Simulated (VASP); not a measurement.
Given:

```xyz
4
Lattice="4.2038 0.0000 0.0000 -2.1019 3.6406 0.0000 0.0000 0.0000 6.9007" Properties=species:S:1:pos:R:3 pbc="T T T"
In     2.1019     1.2135     3.4508
In     0.0000     2.4271     0.0004
P      2.1019     1.2135     6.0377
P      0.0000     2.4271     2.5873
```

Computed with PBE GGA, VASP's PBE PAW potentials (set 64) (plane waves; VASP). Numerical set-up: 400 eV cut-off, Gaussian smearing of 0.050 eV, potentials In_d P.

Unless said otherwise, spin-orbit coupling is left out, though it shifts the bands of the heavy elements here.

Task: Give the energies of bands 13 to 21 at the high-symmetry points, in eV from the valence-band maximum.

Result: 
```tsv
band	Γ	M	K	A	L	H
13	-5.53	-5.60	-5.12	-3.41	-5.51	-5.50
14	-0.96	-4.76	-5.12	-3.41	-5.51	-5.50
15	-0.96	-3.29	-3.67	-0.53	-1.71	-3.05
16	-0.10	-2.19	-2.40	-0.53	-1.71	-3.05
17	0.00	-1.82	-2.40	-0.53	-1.65	-1.37
18	0.00	-0.94	-2.18	-0.53	-1.65	-1.37
19	0.51	1.87	2.70	1.69	1.74	2.48
20	1.14	2.44	4.11	1.69	1.74	2.48
21	3.96	3.67	4.11	4.54	3.32	4.68
```

The gap is direct, 0.51 eV, from the valence maximum at Γ to the conduction minimum at Γ.

The structure comes from a computed database's InP entry (P6_3mc); how it stands against other phases isn't given here. It was relaxed first.
